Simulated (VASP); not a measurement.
Wanted: the native input for a VASP 6.6.1 run.

```yaml
Task: relaxation of cell and atoms
Functional: PBE
Potentials_or_basis: VASP PAW PBE potentials, release 64 (Sb, Te, O)
Cutoff: 520 eV
k_mesh: 4 × 4 × 4
Occupations: gaussian, width 0.15 eV
Spin: no spin polarisation
Further_INCAR_settings: PREC = Normal; ALGO = Fast; EDIFF = 0.0001; IBRION = 2; EDIFFG = -0.08; NSW = 24; ISIF = 3
```

The structure of Sb2TeO2 lies in POSCAR:

```
Sb2TeO2
1.0
   -2.2620931300      2.2620931300      5.4103207200
    2.2620931300     -2.2620931300      5.4103207200
    2.2620931300      2.2620931300     -5.4103207200
Sb Te O
2 1 2
Direct
    0.2500000000      0.7500000000      0.5000000000
    0.7500000000      0.2500000000      0.5000000000
    0.0000000000      0.0000000000      0.0000000000
    0.6174346800      0.6174346800      0.0000000000
    0.3825653200      0.3825653200      0.0000000000
```

The cell was built by a generator and needn't be a form met in nature.

The input as run:

INCAR

```
PREC = Normal ; ENCUT = 520
EDIFF = 1E-4 ; ISMEAR = 0
SIGMA = 0.15 ; LREAL = F
LASPH = T ; NELM = 60
ALGO = Fast ; ISIF = 3
LWAVE = F ; LCHARG = F
GGA = PE ; IBRION = 2
NSW = 24 ; EDIFFG = -0.08
```

KPOINTS

```
Automatic mesh
0
Gamma
  4 4 4
```

Potentials or basis: VASP PAW PBE potentials, release 64 (Sb, Te, O).

The run is started by

```bash
$ cat potpaw_PBE.64/Sb/POTCAR potpaw_PBE.64/Te/POTCAR potpaw_PBE.64/O/POTCAR > POTCAR
$ mpirun -np 1 vasp_std > vasp.out
```

Results of the run:

The relaxed volume is 20.50 Å³/atom, the relaxed cell is a = 5.898 Å, b = 5.898 Å, c = 5.898 Å, α = 134.57°, β = 134.57°, γ = 66.20° and the space group after relaxing (to 0.05 Å) is I4/mmm (No. 139). The energy gained by relaxing is 576.1 meV/atom and the ionic steps are 10. The pressure after relaxing is 0.2 GPa. The largest force after relaxing is 0.067 eV/Å and the band gap on the k mesh is none (metal or under the smearing width).

Caveat: the k mesh is coarse (spacing up to 0.49 Å⁻¹), so the values aren't converged; the relaxation stopped at a loose force limit of 0.08 eV/Å, so its end isn't a converged minimum.

Run time: 62 s on 1 thread of Intel(R) Xeon(R) 6975P-C (Granite Rapids), with other jobs on the host, peak memory 0.22 GiB.
